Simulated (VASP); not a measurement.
OSZICAR of a VASP run on Ga$_{35}$CN$_{35}$:

OSZICAR:
```
...
RMM:   2    -0.429928083532E+03   -0.17612E-01   -0.21156E-01   712   0.976E-01    0.271E-01
RMM:   3    -0.429930411315E+03   -0.23278E-02   -0.32944E-02   783   0.374E-01    0.200E-01
RMM:   4    -0.429929919162E+03    0.49215E-03   -0.45519E-03   722   0.150E-01    0.764E-02
RMM:   5    -0.429929954052E+03   -0.34890E-04   -0.13053E-03   778   0.743E-02    0.325E-02
RMM:   6    -0.429929970199E+03   -0.16147E-04   -0.26639E-04   783   0.321E-02    0.197E-02
RMM:   7    -0.429929973343E+03   -0.31444E-05   -0.41058E-05   513   0.133E-02
  15 F= -.42992997E+03 E0= -.42992997E+03  d E =-.455725E-01  mag=     1.0000
       N       E                     dE             d eps       ncg     rms          rms(c)
DAV:   1    -0.429931576039E+03   -0.16058E-02   -0.31442E+00   716   0.448E+00    0.322E-01
RMM:   2    -0.429936768934E+03   -0.51929E-02   -0.62599E-02   712   0.529E-01    0.147E-01
RMM:   3    -0.429937454642E+03   -0.68571E-03   -0.96284E-03   783   0.204E-01    0.108E-01
RMM:   4    -0.429937322165E+03    0.13248E-03   -0.14796E-03   720   0.848E-02    0.408E-02
RMM:   5    -0.429937335832E+03   -0.13667E-04   -0.39905E-04   785   0.407E-02    0.185E-02
RMM:   6    -0.429937340954E+03   -0.51217E-05   -0.78326E-05   598   0.178E-02
  16 F= -.42993734E+03 E0= -.42993734E+03  d E =-.529401E-01  mag=     1.0000
       N       E                     dE             d eps       ncg     rms          rms(c)
DAV:   1    -0.429942390296E+03   -0.50545E-02   -0.12594E+01   712   0.890E+00    0.647E-01
RMM:   2    -0.429963745547E+03   -0.21355E-01   -0.25195E-01   712   0.106E+00    0.295E-01
RMM:   3    -0.429966325565E+03   -0.25800E-02   -0.39815E-02   789   0.412E-01    0.215E-01
RMM:   4    -0.429965866224E+03    0.45934E-03   -0.50533E-03   726   0.160E-01    0.830E-02
RMM:   5    -0.429965924323E+03   -0.58100E-04   -0.13952E-03   770   0.789E-02    0.324E-02
RMM:   6    -0.429965944849E+03   -0.20526E-04   -0.27549E-04   804   0.335E-02    0.195E-02
RMM:   7    -0.429965949371E+03   -0.45220E-05   -0.45029E-05   507   0.138E-02
  17 F= -.42996595E+03 E0= -.42996595E+03  d E =-.286084E-01  mag=     1.0000
       N       E                     dE             d eps       ncg     rms          rms(c)
DAV:   1    -0.429965907294E+03    0.37556E-04   -0.65025E-01   752   0.202E+00    0.143E-01
RMM:   2    -0.429967011724E+03   -0.11044E-02   -0.12955E-02   712   0.240E-01    0.669E-02
RMM:   3    -0.429967144749E+03   -0.13303E-03   -0.20380E-03   791   0.939E-02    0.465E-02
RMM:   4    -0.429967124673E+03    0.20076E-04   -0.29530E-04   718   0.383E-02    0.168E-02
RMM:   5    -0.429967129947E+03   -0.52744E-05   -0.74087E-05   584   0.182E-02
  18 F= -.42996713E+03 E0= -.42996713E+03  d E =-.297890E-01  mag=     1.0000
       N       E                     dE             d eps       ncg     rms          rms(c)
DAV:   1    -0.429973775730E+03   -0.66511E-02   -0.34739E+00   712   0.476E+00    0.333E-01
RMM:   2    -0.429979286451E+03   -0.55107E-02   -0.65061E-02   712   0.548E-01    0.145E-01
RMM:   3    -0.429980124762E+03   -0.83831E-03   -0.10722E-02   791   0.212E-01    0.110E-01
RMM:   4    -0.429979993290E+03    0.13147E-03   -0.12336E-03   720   0.815E-02    0.444E-02
RMM:   5    -0.429979999637E+03   -0.63465E-05   -0.36819E-04   757   0.415E-02    0.166E-02
RMM:   6    -0.429980004738E+03   -0.51019E-05   -0.78778E-05   649   0.183E-02
  19 F= -.42998000E+03 E0= -.42998000E+03  d E =-.128748E-01  mag=     1.0000
       N       E                     dE             d eps       ncg     rms          rms(c)
DAV:   1    -0.429979564091E+03    0.43555E-03   -0.17201E+00   716   0.335E+00    0.235E-01
RMM:   2    -0.429982311913E+03   -0.27478E-02   -0.32278E-02   712   0.386E-01    0.103E-01
RMM:   3    -0.429982738434E+03   -0.42652E-03   -0.53852E-03   797   0.150E-01    0.780E-02
RMM:   4    -0.429982673826E+03    0.64608E-04   -0.60042E-04   719   0.571E-02    0.320E-02
RMM:   5    -0.429982676804E+03   -0.29780E-05   -0.17919E-04   747   0.292E-02    0.127E-02
RMM:   6    -0.429982678903E+03   -0.20993E-05   -0.34983E-05   491   0.129E-02
  20 F= -.42998268E+03 E0= -.42998268E+03  d E =-.155490E-01  mag=     1.0000
       N       E                     dE             d eps       ncg     rms          rms(c)
DAV:   1    -0.429985085193E+03   -0.24084E-02   -0.31737E+00   712   0.459E+00    0.297E-01
RMM:   2    -0.429989755644E+03   -0.46705E-02   -0.55821E-02   712   0.516E-01    0.129E-01
RMM:   3    -0.429990446504E+03   -0.69086E-03   -0.95588E-03   794   0.199E-01    0.102E-01
RMM:   4    -0.429990268639E+03    0.17787E-03   -0.10963E-03   714   0.779E-02    0.377E-02
RMM:   5    -0.429990270310E+03   -0.16715E-05   -0.34032E-04   742   0.402E-02    0.162E-02
RMM:   6    -0.429990272414E+03   -0.21040E-05   -0.79160E-05   652   0.178E-02
  21 F= -.42999027E+03 E0= -.42999027E+03  d E =-.759351E-02  mag=     1.0000
       N       E                     dE             d eps       ncg     rms          rms(c)
DAV:   1    -0.429990330259E+03   -0.59949E-04   -0.30285E-01   768   0.142E+00    0.928E-02
RMM:   2    -0.429990787992E+03   -0.45773E-03   -0.53947E-03   712   0.160E-01    0.409E-02
RMM:   3    -0.429990856227E+03   -0.68235E-04   -0.92611E-04   795   0.622E-02    0.321E-02
RMM:   4    -0.429990840780E+03    0.15447E-04   -0.11759E-04   712   0.253E-02    0.121E-02
RMM:   5    -0.429990841345E+03   -0.56532E-06   -0.31307E-05   482   0.125E-02
  22 F= -.42999084E+03 E0= -.42999084E+03  d E =-.816244E-02  mag=     1.0000
       N       E                     dE             d eps       ncg     rms          rms(c)
DAV:   1    -0.429992527577E+03   -0.16868E-02   -0.15937E+00   712   0.328E+00    0.222E-01
RMM:   2    -0.429994973320E+03   -0.24457E-02   -0.28811E-02   712   0.376E-01    0.939E-02
RMM:   3    -0.429995326959E+03   -0.35364E-03   -0.49249E-03   794   0.145E-01    0.726E-02
RMM:   4    -0.429995243712E+03    0.83247E-04   -0.61383E-04   721   0.581E-02    0.278E-02
RMM:   5    -0.429995246318E+03   -0.26060E-05   -0.15939E-04   756   0.278E-02    0.111E-02
RMM:   6    -0.429995247907E+03   -0.15887E-05   -0.28062E-05   471   0.119E-02
  23 F= -.42999525E+03 E0= -.42999525E+03  d E =-.440656E-02  mag=     1.0000
       N       E                     dE             d eps       ncg     rms          rms(c)
DAV:   1    -0.429995288467E+03   -0.42148E-04   -0.92809E-02   768   0.791E-01    0.539E-02
RMM:   2    -0.429995434737E+03   -0.14627E-03   -0.16968E-03   712   0.914E-02    0.234E-02
RMM:   3    -0.429995456878E+03   -0.22141E-04   -0.29926E-04   797   0.356E-02    0.179E-02
RMM:   4    -0.429995452397E+03    0.44803E-05   -0.35861E-05   502   0.142E-02
  24 F= -.42999545E+03 E0= -.42999545E+03  d E =-.461105E-02  mag=     1.0000
       N       E                     dE             d eps       ncg     rms          rms(c)
DAV:   1    -0.429996320379E+03   -0.86350E-03   -0.11187E+00   712   0.275E+00    0.186E-01
RMM:   2    -0.429997990118E+03   -0.16697E-02   -0.20425E-02   712   0.320E-01    0.845E-02
RMM:   3    -0.429998224339E+03   -0.23422E-03   -0.36199E-03   801   0.125E-01    0.624E-02
RMM:   4    -0.429998161228E+03    0.63111E-04   -0.42314E-04   719   0.493E-02    0.239E-02
RMM:   5    -0.429998161926E+03   -0.69815E-06   -0.11999E-04   732   0.250E-02    0.996E-03
RMM:   6    -0.429998162946E+03   -0.10200E-05   -0.23659E-05   456   0.110E-02
  25 F= -.42999816E+03 E0= -.42999816E+03  d E =-.271055E-02  mag=     1.0000
       N       E                     dE             d eps       ncg     rms          rms(c)
DAV:   1    -0.429998131974E+03    0.29952E-04   -0.56147E-02   800   0.616E-01    0.422E-02
RMM:   2    -0.429998216931E+03   -0.84957E-04   -0.10257E-03   712   0.727E-02    0.198E-02
RMM:   3    -0.429998229168E+03   -0.12237E-04   -0.18787E-04   743   0.286E-02    0.143E-02
RMM:   4    -0.429998226141E+03    0.30272E-05   -0.22039E-05   443   0.114E-02
  26 F= -.42999823E+03 E0= -.42999823E+03  d E =-.277374E-02  mag=     1.0000
       N       E                     dE             d eps       ncg     rms          rms(c)
DAV:   1    -0.429998692779E+03   -0.46361E-03   -0.74515E-01   712   0.226E+00    0.151E-01
RMM:   2    -0.429999779454E+03   -0.10867E-02   -0.13171E-02   712   0.260E-01    0.669E-02
RMM:   3    -0.429999945245E+03   -0.16579E-03   -0.23765E-03   797   0.101E-01    0.511E-02
RMM:   4    -0.429999895919E+03    0.49326E-04   -0.29706E-04   715   0.410E-02    0.187E-02
RMM:   5    -0.429999895886E+03    0.33346E-07   -0.83534E-05   701   0.203E-02
  27 F= -.42999990E+03 E0= -.42999990E+03  d E =-.166974E-02  mag=     1.0000
       N       E                     dE             d eps       ncg     rms          rms(c)
DAV:   1    -0.429999899864E+03   -0.39446E-05   -0.19184E-02   816   0.362E-01    0.257E-02
RMM:   2    -0.429999931894E+03   -0.32030E-04   -0.37408E-04   713   0.441E-02    0.120E-02
RMM:   3    -0.429999937032E+03   -0.51375E-05   -0.67924E-05   593   0.175E-02    0.931E-03
RMM:   4    -0.429999936116E+03    0.91579E-06   -0.99263E-06   429   0.737E-03
  28 F= -.42999994E+03 E0= -.42999994E+03  d E =-.170997E-02  mag=     1.0000
       N       E                     dE             d eps       ncg     rms          rms(c)
DAV:   1    -0.430000620982E+03   -0.68395E-03   -0.24301E-01   712   0.129E+00    0.910E-02
RMM:   2    -0.430000984696E+03   -0.36371E-03   -0.44399E-03   712   0.151E-01    0.405E-02
RMM:   3    -0.430001034772E+03   -0.50077E-04   -0.78907E-04   802   0.577E-02    0.299E-02
RMM:   4    -0.430001018691E+03    0.16082E-04   -0.98768E-05   715   0.235E-02    0.982E-03
RMM:   5    -0.430001019023E+03   -0.33253E-06   -0.23135E-05   446   0.112E-02
  29 F= -.43000102E+03 E0= -.43000102E+03  d E =-.108291E-02  mag=     1.0000
```

Question: Which electronic solver shows in the log?

Answer: Each ionic step shown in full opens with blocked Davidson (DAV) and then goes on with RMM-DIIS (RMM). The INCAR had ALGO = Fast.

Question: How was spin treated?

Answer: Collinear spin (ISPIN = 2): the summary line carries one mag value, 1.00 μB in the cell.

Question: Can the final energy be trusted as converged?

Answer: The calculation finished and met its thresholds. It stopped with EDIFF = 1E-5, NELM = 100, NSW = 70 and EDIFFG = -0.03 after 29 ionic steps (PBE GGA, plane waves, VASP's PBE PAW potentials (set 64)).  The cell is charged, with a uniform compensating background. The supercell is sampled at Γ alone, which is coarse: total energies, pressure and levels can be off, energies of defects by several tenths of an eV.

The cell is a supercell with a defect, built from GaN (wurtzite): C_Ga-vac_N, charge +1. The total moment is imposed (NUPDOWN = 1). With an odd number of electrons (283) this is the lowest spin possible; the run doesn't test whether a higher spin would lie lower in energy.
